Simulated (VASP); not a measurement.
# NbC/WSe2/NbC: a layered stack

Wanted: work functions of both faces and the states inside the barrier.

Main program and level: VASP 6.6.1; PBE, no spin polarisation; plane waves and PAW (Nb_pv, C, Se, W).

## Step 1: The structure

The cell holds 14 atoms: 4 Nb, 4 C, 4 Se and 2 W. Cell: a = 3.182 Å, b = 3.182 Å, c = 39.454 Å, α = 90.0°, β = 90.0°, γ = 120.0°. It derives from  (NbC/WSe2/NbC). Vacuum lies along c.

Coordinates:

```xyz
14
Lattice="3.1820 0.0000 0.0000 -1.5910 2.7557 0.0000 0.0000 0.0000 39.4542" Properties=species:S:1:pos:R:3
Nb    0.0000    1.8371    8.0000
Nb    0.0000    0.0000   10.5981
Nb    0.0000    0.0000   28.8561
Nb    1.5910    0.9186   31.4542
C     1.5910    0.9186    9.2990
C     0.0000    1.8371   11.8971
C     1.5910    0.9186   27.5571
C     0.0000    1.8371   30.1552
Se    1.5910    0.9186   14.7971
Se    1.5910    0.9186   18.1571
Se    0.0000    1.8371   21.2971
Se    0.0000    1.8371   24.6571
W     0.0000    1.8371   16.4771
W     0.0000    0.0000   22.9771
```

## Step 2: Surface relaxation

All atoms relax at the fixed cell.

The input, INCAR:

```
SYSTEM = Nb2WC2Se2
PREC = Normal
ENCUT = 400
EDIFF = 1E-05
NELM = 120
ISMEAR = -1
SIGMA = 0.1
LREAL = Auto
ALGO = Fast
GGA = PE
NBANDS = 62
LORBIT = 11
LWAVE = .FALSE.
LCHARG = .FALSE.
KPAR = 4
IBRION = 2
NSW = 60
ISIF = 2
EDIFFG = -0.03
POTIM = 0.4
MAXMIX = 40
IDIPOL = 3
LDIPOL = .TRUE.
DIPOL = 0.5 0.5 0.5
```

The input, POSCAR:

```
Nb2WC2Se2
1.0
    3.1820000000      0.0000000000      0.0000000000
   -1.5910000000      2.7556928348      0.0000000000
    0.0000000000      0.0000000000     39.4541952248
Nb C Se W
4 4 4 2
Direct
    0.3333333300      0.6666666700      0.2027667769
    0.0000000000      0.0000000000      0.2686169370
    0.0000000000      0.0000000000      0.7313830630
    0.6666666700      0.3333333300      0.7972332231
    0.6666666700      0.3333333300      0.2356918570
    0.3333333300      0.6666666700      0.3015420171
    0.6666666700      0.3333333300      0.6984579829
    0.3333333300      0.6666666700      0.7643081430
    0.6666666700      0.3333333300      0.3750449737
    0.6666666700      0.3333333300      0.4602070200
    0.3333333300      0.6666666700      0.5397929800
    0.3333333300      0.6666666700      0.6249550263
    0.3333333300      0.6666666700      0.4176259969
    0.0000000000      0.0000000000      0.5823740031
```

The input, KPOINTS:

```
Automatic mesh
0
Gamma
9 9 1
0 0 0
```

The projector-augmented-wave data sets are Nb_pv, C, Se and W (PBE family, release 64).

Command:

```bash
> mpirun -np 4 vasp_std
```

The log of the run:

```text
[banner, memory and clock lines left out]
running    4 mpi-ranks, on    1 nodes
 distrk:  each k-point on    1 cores,    4 groups
 distr:  one band on    1 cores,    1 groups

 POSCAR found type information on POSCAR NbC SeW
 POSCAR found :  4 types and      14 ions
 LDA part: xc-table for (Slater+PW92), standard interpolation
 POSCAR, INCAR and KPOINTS ok, starting setup
 FFT: planning ... GRIDC
 FFT: planning ... GRID_SOFT
 FFT: planning ... GRID
 WAVECAR not read
 entering main loop
       N       E                     dE             d eps       ncg     rms          rms(c)
DAV:   1     0.850065375488E+03    0.85007E+03   -0.38398E+04  1680   0.115E+03
DAV:   2    -0.244334982309E+02   -0.87450E+03   -0.83925E+03  1908   0.500E+02
DAV:   3    -0.126011740096E+03   -0.10158E+03   -0.95528E+02  2464   0.146E+02
DAV:   4    -0.132619860618E+03   -0.66081E+01   -0.63089E+01  2408   0.393E+01
DAV:   5    -0.132932167696E+03   -0.31231E+00   -0.30829E+00  2488   0.802E+00    0.613E+01
RMM:   6    -0.159033557292E+03   -0.26101E+02   -0.13523E+02  2148   0.394E+01    0.309E+01
RMM:   7    -0.352938968990E+03   -0.19391E+03   -0.21759E+02  2237   0.655E+01    0.439E+01
RMM:   8    -0.982386914237E+03   -0.62945E+03   -0.29583E+02  2445   0.116E+02    0.832E+01
RMM:   9    -0.431263417508E+03    0.55112E+03   -0.10566E+02  2177   0.427E+01    0.458E+01
RMM:  10    -0.305011430276E+03    0.12625E+03   -0.13361E+02  2168   0.413E+01    0.379E+01
RMM:  11    -0.148508721536E+03    0.15650E+03   -0.20835E+01  1972   0.161E+01    0.264E+01
RMM:  12    -0.138528870783E+03    0.99799E+01   -0.18945E+01  2028   0.127E+01    0.185E+01
RMM:  13    -0.120472081197E+03    0.18057E+02   -0.10350E+01  2057   0.107E+01    0.114E+01
RMM:  14    -0.120523661289E+03   -0.51580E-01   -0.78058E+00  2054   0.706E+00    0.995E+00
RMM:  15    -0.115193902390E+03    0.53298E+01   -0.22540E+00  2040   0.457E+00    0.612E+00
RMM:  16    -0.114847123432E+03    0.34678E+00   -0.70845E-01  2246   0.218E+00    0.538E+00
RMM:  17    -0.115251114605E+03   -0.40399E+00   -0.18792E-01  2002   0.128E+00    0.613E+00
RMM:  18    -0.114600779090E+03    0.65034E+00   -0.64289E-01  2124   0.228E+00    0.373E+00
RMM:  19    -0.114543398113E+03    0.57381E-01   -0.73536E-01  2156   0.234E+00    0.370E+00
RMM:  20    -0.114254952072E+03    0.28845E+00   -0.17859E-01  2046   0.132E+00    0.217E+00
RMM:  21    -0.114276475316E+03   -0.21523E-01   -0.13706E-01  2011   0.122E+00    0.256E+00
RMM:  22    -0.114163166208E+03    0.11331E+00   -0.25135E-01  2097   0.136E+00    0.148E+00
RMM:  23    -0.114168276422E+03   -0.51102E-02   -0.86989E-02  2108   0.815E-01    0.141E+00
RMM:  24    -0.114165852218E+03    0.24242E-02   -0.29626E-02  2275   0.444E-01    0.118E+00
RMM:  25    -0.114143183344E+03    0.22669E-01   -0.31589E-02  2028   0.645E-01    0.691E-01
RMM:  26    -0.114131279583E+03    0.11904E-01   -0.23153E-02  2059   0.463E-01    0.459E-01
RMM:  27    -0.114134442413E+03   -0.31628E-02   -0.89482E-03  2149   0.228E-01    0.541E-01
RMM:  28    -0.114128848932E+03    0.55935E-02   -0.34795E-03  1937   0.143E-01    0.427E-01
RMM:  29    -0.114124167347E+03    0.46816E-02   -0.98598E-03  2143   0.210E-01    0.288E-01
RMM:  30    -0.114126889648E+03   -0.27223E-02   -0.20820E-03  1832   0.134E-01    0.342E-01
RMM:  31    -0.114125076645E+03    0.18130E-02   -0.36693E-03  2165   0.164E-01    0.280E-01
RMM:  32    -0.114124555386E+03    0.52126E-03   -0.14464E-03  2036   0.992E-02    0.236E-01
RMM:  33    -0.114124459977E+03    0.95409E-04   -0.56874E-04  1817   0.664E-02    0.227E-01
RMM:  34    -0.114123704264E+03    0.75571E-03   -0.29947E-04  1624   0.535E-02    0.185E-01
RMM:  35    -0.114123095792E+03    0.60847E-03   -0.20373E-04  1553   0.403E-02    0.140E-01
RMM:  36    -0.114122659162E+03    0.43663E-03   -0.10474E-04  1472   0.414E-02    0.107E-01
RMM:  37    -0.114122567472E+03    0.91691E-04   -0.40167E-05  1178   0.241E-02    0.978E-02
RMM:  38    -0.114122465874E+03    0.10160E-03   -0.24420E-05  1050   0.245E-02    0.859E-02
RMM:  39    -0.114122340222E+03    0.12565E-03   -0.44180E-05  1219   0.239E-02    0.665E-02
RMM:  40    -0.114122253689E+03    0.86533E-04   -0.81964E-05  1466   0.311E-02    0.401E-02
RMM:  41    -0.114122246394E+03    0.72943E-05   -0.24908E-05  1082   0.236E-02
   1 F= -.11412225E+03 E0= -.11399494E+03  d E =-.114122E+03
 curvature:   0.00 expect dE= 0.000E+00 dE for cont linesearch  0.000E+00
 trial: gam= 0.00000 g(F)=  0.167E+01 g(S)=  0.000E+00 ort = 0.000E+00 (trialstep = 0.100E+01)
 search vector abs. value=  0.167E+01
 bond charge predicted
       N       E                     dE             d eps       ncg     rms          rms(c)
DAV:   1    -0.113397585702E+03    0.72467E+00   -0.15699E+02  1664   0.815E+01    0.622E+00
RMM:   2    -0.123267500943E+03   -0.98699E+01   -0.24828E+01  2113   0.220E+01    0.135E+01
RMM:   3    -0.117602414470E+03    0.56651E+01   -0.54077E+00  2030   0.104E+01    0.794E+00
RMM:   4    -0.116964735448E+03    0.63768E+00   -0.26509E+00  2012   0.634E+00    0.618E+00
RMM:   5    -0.116522819455E+03    0.44192E+00   -0.78478E-01  2030   0.311E+00    0.552E+00
RMM:   6    -0.115426304809E+03    0.10965E+01   -0.22360E-01  2139   0.161E+00    0.258E+00
RMM:   7    -0.115443350078E+03   -0.17045E-01   -0.66407E-02  2092   0.858E-01    0.266E+00
RMM:   8    -0.115396979055E+03    0.46371E-01   -0.17125E-01  2118   0.163E+00    0.188E+00
RMM:   9    -0.115388837685E+03    0.81414E-02   -0.22760E-01  2182   0.137E+00    0.176E+00
RMM:  10    -0.115361487540E+03    0.27350E-01   -0.37573E-02  1963   0.739E-01    0.123E+00
RMM:  11    -0.115343717959E+03    0.17770E-01   -0.16794E-02  2038   0.429E-01    0.750E-01
RMM:  12    -0.115328496428E+03    0.15222E-01   -0.13280E-02  1969   0.413E-01    0.512E-01
RMM:  13    -0.115322909910E+03    0.55865E-02   -0.79346E-03  2005   0.256E-01    0.367E-01
RMM:  14    -0.115321218810E+03    0.16911E-02   -0.25702E-03  2111   0.145E-01    0.284E-01
RMM:  15    -0.115320675910E+03    0.54290E-03   -0.21418E-03  1970   0.135E-01    0.179E-01
RMM:  16    -0.115320812666E+03   -0.13676E-03   -0.12724E-03  1964   0.103E-01    0.884E-02
RMM:  17    -0.115320600030E+03    0.21264E-03   -0.64641E-04  1836   0.780E-02    0.572E-02
RMM:  18    -0.115320583469E+03    0.16561E-04   -0.22763E-04  1514   0.496E-02    0.376E-02
RMM:  19    -0.115320618146E+03   -0.34677E-04   -0.11475E-04  1372   0.392E-02    0.321E-02
RMM:  20    -0.115320611683E+03    0.64629E-05   -0.47649E-05  1184   0.276E-02
   2 F= -.11532061E+03 E0= -.11520763E+03  d E =-.119837E+01
[... from here on, the cycles between the ionic steps are left out ...]
   3 F= -.11553007E+03 E0= -.11542804E+03  d E =-.140783E+01
   4 F= -.11553105E+03 E0= -.11542981E+03  d E =-.140881E+01
   5 F= -.11558129E+03 E0= -.11549339E+03  d E =-.502410E-01
   6 F= -.11558285E+03 E0= -.11549311E+03  d E =-.517919E-01
   7 F= -.11558612E+03 E0= -.11549650E+03  d E =-.327251E-02
   8 F= -.11558627E+03 E0= -.11549669E+03  d E =-.342744E-02
   9 F= -.11558894E+03 E0= -.11549878E+03  d E =-.267167E-02
  10 F= -.11558929E+03 E0= -.11549893E+03  d E =-.302171E-02
  11 F= -.11559169E+03 E0= -.11550095E+03  d E =-.239595E-02
  12 F= -.11559399E+03 E0= -.11550248E+03  d E =-.469110E-02
  13 F= -.11559535E+03 E0= -.11550372E+03  d E =-.136212E-02
  14 F= -.11559867E+03 E0= -.11550685E+03  d E =-.468809E-02
  15 F= -.11560091E+03 E0= -.11550867E+03  d E =-.692384E-02
  16 F= -.11560232E+03 E0= -.11551002E+03  d E =-.140796E-02
  17 F= -.11560600E+03 E0= -.11551348E+03  d E =-.508649E-02
  18 F= -.11561179E+03 E0= -.11551903E+03  d E =-.108759E-01
  19 F= -.11561780E+03 E0= -.11552502E+03  d E =-.601564E-02
  20 F= -.11562213E+03 E0= -.11552935E+03  d E =-.103442E-01
  21 F= -.11562251E+03 E0= -.11552980E+03  d E =-.107271E-01
  22 F= -.11562768E+03 E0= -.11553525E+03  d E =-.516391E-02
  23 F= -.11562983E+03 E0= -.11553771E+03  d E =-.731464E-02
  24 F= -.11562994E+03 E0= -.11553794E+03  d E =-.742317E-02
  25 F= -.11563127E+03 E0= -.11553938E+03  d E =-.133327E-02
  26 F= -.11563142E+03 E0= -.11553957E+03  d E =-.148219E-02
  27 F= -.11563144E+03 E0= -.11553957E+03  d E =-.150004E-02
  28 F= -.11563179E+03 E0= -.11553987E+03  d E =-.349831E-03
 trial-energy change:   -0.000350  1 .order   -0.000357   -0.000565   -0.000149
 step:   0.9568(harm=  0.9568)  dis= 0.00362  next Energy=  -115.631820 (dE=-0.384E-03)
 bond charge predicted
       N       E                     dE             d eps       ncg     rms          rms(c)
DAV:   1    -0.115631806619E+03   -0.15015E-04   -0.33351E-03  1824   0.289E-01    0.682E-02
RMM:   2    -0.115631830973E+03   -0.24354E-04   -0.27175E-04  1847   0.882E-02    0.714E-02
RMM:   3    -0.115631846526E+03   -0.15553E-04   -0.76017E-05  1313   0.366E-02    0.749E-02
RMM:   4    -0.115631852574E+03   -0.60483E-05   -0.17961E-05   949   0.363E-02
  29 F= -.11563185E+03 E0= -.11553987E+03  d E =-.416458E-03
 curvature:  -0.57 expect dE=-0.408E-04 dE for cont linesearch -0.112E-06
 trial: gam= 0.06792 g(F)=  0.710E-04 g(S)=  0.000E+00 ort = 0.137E-04 (trialstep = 0.754E+00)
 search vector abs. value=  0.773E-04
 reached required accuracy - stopping structural energy minimisation
```

It took 11 min on 4 MPI ranks of Intel Xeon Platinum 8488C (Sapphire Rapids), shared host; peak memory 1.2 GiB; 41 min of CPU time.

The logs omit lines about the potential files and the build; timing stands in the text.

OUTCAR, selected parts (step 2):

```text
ion  position               nearest neighbor table
   1  0.333  0.667  0.203-   5 2.25   5 2.25   5 2.25   2 3.18   2 3.18   2 3.18
   2  0.000  0.000  0.269-   5 2.25   6 2.25   5 2.25   5 2.25   6 2.25   6 2.25   1 3.18   1 3.18
                             1 3.18
   3  0.000  0.000  0.731-   8 2.25   7 2.25   8 2.25   8 2.25   7 2.25   7 2.25   4 3.18   4 3.18
                             4 3.18
   4  0.667  0.333  0.797-   8 2.25   8 2.25   8 2.25   3 3.18   3 3.18   3 3.18
   5  0.667  0.333  0.236-   2 2.25   1 2.25   1 2.25   2 2.25   2 2.25   1 2.25
   6  0.333  0.667  0.302-   2 2.25   2 2.25   2 2.25
   7  0.667  0.333  0.698-   3 2.25   3 2.25   3 2.25
   8  0.333  0.667  0.764-   3 2.25   4 2.25   4 2.25   3 2.25   3 2.25   4 2.25
   9  0.667  0.333  0.375-  13 2.49  13 2.49  13 2.49
  10  0.667  0.333  0.460-  13 2.49  13 2.49  13 2.49
  11  0.333  0.667  0.540-  14 2.49  14 2.49  14 2.49
  12  0.333  0.667  0.625-  14 2.49  14 2.49  14 2.49
  13  0.333  0.667  0.418-  10 2.49  10 2.49   9 2.49   9 2.49  10 2.49   9 2.49
  14  0.000  0.000  0.582-  11 2.49  12 2.49  11 2.49  11 2.49  12 2.49  12 2.49

  LATTYP: Found a hexagonal cell.
 ALAT       =     3.1820000000
 C/A-ratio  =    12.3991814031

 Subroutine GETGRP returns: Found  6 space group operations
 (whereof  6 operations were pure point group operations)

The static configuration has the point symmetry C_3v.

 Found     12 irreducible k-points:

   k-points           NKPTS =     12   k-points in BZ     NKDIM =     12   number of bands    NBANDS=     62

   dimension x,y,z NGX =    16 NGY =   16 NGZ =  196
   dimension x,y,z NGXF=    32 NGYF=   32 NGZF=  392

   ENCUT  =  400.0 eV  29.40 Ry    5.42 a.u.   5.19  5.19 64.34*2*pi/ulx,y,z

   NELECT =      96.0000    total number of electrons

 k-points in reciprocal lattice and weights: Automatic mesh
   0.00000000  0.00000000  0.00000000       0.012
   0.11111111 -0.00000000  0.00000000       0.074
   0.22222222 -0.00000000  0.00000000       0.074
   0.33333333  0.00000000  0.00000000       0.074
   0.44444444 -0.00000000  0.00000000       0.074
   0.11111111  0.11111111  0.00000000       0.074
   0.22222222  0.11111111  0.00000000       0.148
   0.33333333  0.11111111  0.00000000       0.148
   0.44444444  0.11111111  0.00000000       0.074
   0.22222222  0.22222222  0.00000000       0.074
   0.33333333  0.22222222  0.00000000       0.148
   0.33333333  0.33333333  0.00000000       0.025

 dipolmoment           0.000000      0.000000      0.000139 electrons x Angstroem

 average (electrostatic) potential at core
       1 -39.1303       2 -38.8436       3 -38.8347       4 -39.1211       5 -53.2284
       6 -52.0892       7 -52.1164       8 -53.2151       9 -56.3340      10 -56.4122
      11 -56.4452      12 -56.3796      13 -43.7099      14 -43.7478

 E-fermi :   1.8257

 k-point     1 :       0.0000    0.0000    0.0000
  band No.  band energies     occupation
    ...
     44       1.1011      1.99858
     45       1.2057      1.99595
     46       1.2432      1.99411
     47       1.2549      1.99339
     48       1.5617      1.86683
     49       2.3573      0.00978
     50       2.3573      0.00978
     51       2.3601      0.00951
     52       2.3601      0.00951
     53       3.9171      0.00000
    ...

 k-point     2 :       0.1111   -0.0000    0.0000
  band No.  band energies     occupation
    ...
     44       1.0766      1.99888
     45       1.1534      1.99760
     46       1.2468      1.99390
     47       1.3388      1.98476
     48       1.4711      1.94394
     49       2.2856      0.01992
     50       2.2903      0.01903
     51       2.3465      0.01089
     52       2.3480      0.01072
     53       3.7271      0.00000
    ...

 k-point     3 :       0.2222   -0.0000    0.0000
  band No.  band energies     occupation
    ...
     44       0.6118      1.99999
     45       0.8444      1.99989
     46       0.9364      1.99973
     47       1.1787      1.99691
     48       1.1968      1.99630
     49       2.2670      0.02396
     50       2.2723      0.02272
     51       2.5608      0.00128
     52       2.5767      0.00110
     53       3.4321      0.00000
    ...

  Total        8.4846096      8.4846096      0.5637235      0.0000000     -0.0000000      0.0000000
  in kB       39.2932793     39.2932793      2.6106735      0.0000000     -0.0000000      0.0000000
  external PRESSURE =      27.0657440 kB  Pullay stress =       0.0000000 kB

  energy-cutoff  :      400.00
  volume of cell :      345.96
      direct lattice vectors                 reciprocal lattice vectors
     3.182000000  0.000000000  0.000000000     0.314267756  0.181442574  0.000000000
    -1.591000000  2.755692835  0.000000000     0.000000000  0.362885147  0.000000000
     0.000000000  0.000000000 39.454195225     0.000000000  0.000000000  0.025345847

 POSITION                                       TOTAL-FORCE (eV/Angst)
 -----------------------------------------------------------------------------------
     -0.00000      1.83713      8.12173         0.000000     -0.000000     -0.017501
     -0.00000      0.00000     10.71066        -0.000000      0.000000      0.001878
     -0.00000      0.00000     28.70568        -0.000000     -0.000000     -0.006051
      1.59100      0.91856     31.29020         0.000000     -0.000000      0.011648
      1.59100      0.91856      9.14034         0.000000      0.000000     -0.005704
     -0.00000      1.83713     11.70405        -0.000000      0.000000     -0.024085
      1.59100      0.91856     27.69664        -0.000000      0.000000      0.013150
     -0.00000      1.83713     30.26330         0.000000     -0.000000     -0.003581
      1.59100      0.91856     14.59351         0.000000     -0.000000      0.001090
      1.59100      0.91856     18.05786        -0.000000     -0.000000     -0.003849
     -0.00000      1.83713     21.45560        -0.000000     -0.000000      0.016488
     -0.00000      1.83713     24.92501         0.000000      0.000000      0.012304
     -0.00000      1.83713     16.32942        -0.000000     -0.000000     -0.005321
     -0.00000      0.00000     23.18539        -0.000000     -0.000000      0.009535
 -----------------------------------------------------------------------------------
    total drift:                                0.000001     -0.000005     -0.028644

  FREE ENERGIE OF THE ION-ELECTRON SYSTEM (eV)
  ---------------------------------------------------
  free  energy   TOTEN  =      -115.6318525742 eV

  energy  without entropy=     -115.4478850910  energy(sigma->0) =     -115.53986883

 reached required accuracy - stopping structural energy minimisation

 vacuum level on the upper side and lower side of the slab         6.115         6.108

 total charge
# of ion       s       p       d       tot
------------------------------------------
    1        0.377   6.370   3.117   9.864
    2        0.382   6.467   3.132   9.981
    3        0.381   6.467   3.123   9.971
    4        0.376   6.368   3.112   9.856
    5        0.899   1.505   0.000   2.404
    6        0.944   1.402   0.000   2.346
    7        0.943   1.396   0.000   2.339
    8        0.898   1.504   0.000   2.402
    9        1.489   2.326   0.076   3.891
   10        1.479   2.359   0.074   3.912
   11        1.479   2.357   0.074   3.911
   12        1.491   2.316   0.078   3.884
   13        0.550   0.654   4.246   5.451
   14        0.550   0.653   4.242   5.445
--------------------------------------------------
tot         12.238  42.146  21.274  75.658

[... 3 further parts left out ...]
```

CONTCAR:

```
Nb2WC2Se2
   1.00000000000000
     3.1819999999999999    0.0000000000000000    0.0000000000000000
    -1.5910000000000000    2.7556928348000000    0.0000000000000000
     0.0000000000000000    0.0000000000000000   39.4541952248000030
  Nb              C               Se              W
     4     4     4     2
Direct
     0.3333333300000021    0.6666666699999979    0.2058522072990998
     0.0000000000000000    0.0000000000000000    0.2714707918807651
     0.0000000000000000    0.0000000000000000    0.7275696799254362
     0.6666666699999979    0.3333333300000021    0.7930766075669166
     0.6666666699999979    0.3333333300000021    0.2316695685319959
     0.3333333300000021    0.6666666699999979    0.2966489672289315
     0.6666666699999979    0.3333333300000021    0.7019947698852903
     0.3333333300000021    0.6666666699999979    0.7670489887634379
     0.6666666699999979    0.3333333300000021    0.3698847667202472
     0.6666666699999979    0.3333333300000021    0.4576916542115356
     0.3333333300000021    0.6666666699999979    0.5438103695144375
     0.3333333300000021    0.6666666699999979    0.6317454329491331
     0.3333333300000021    0.6666666699999979    0.4138829281113424
     0.0000000000000000    0.0000000000000000    0.5876532674114312
```

This run has no spin polarisation, although W can carry a moment. The gap is read on the k-mesh alone, so it is an upper bound where the band edges lie off the mesh. The gap is under twice the smearing width, so the edge states are partly filled and the run can't tell a small gap from a semimetal. LASPH is off, so gradient terms of the non-spherical density inside the spheres are left out; for open d or f shells this can shift gaps and moments. The data set W keeps the semicore shell frozen, which is cheaper and a little less accurate. The run keeps the 6 symmetry operations of its start, so it cannot find a distortion of lower symmetry.

(Part 1 of 2 ends here.)

[Lines on the potential files, build, host, timing and source positions are cut from VASP's logs without a mark.]

[Logs are printed without paths, hosts, clocks, repeated set-up lines and the standing remarks that a program may print on its own settings, such as how far it seeks lower states.]

[Hosts, paths, dates, database ids (printed as entryN), source tags and the programs' standing remarks are cut or masked in the printed files.]

[Runs that stopped without an error message from VASP are left out.]

[In band tables of VASP the shares of atoms and orbitals are scaled to a sum of 1 inside the atoms' spheres.]
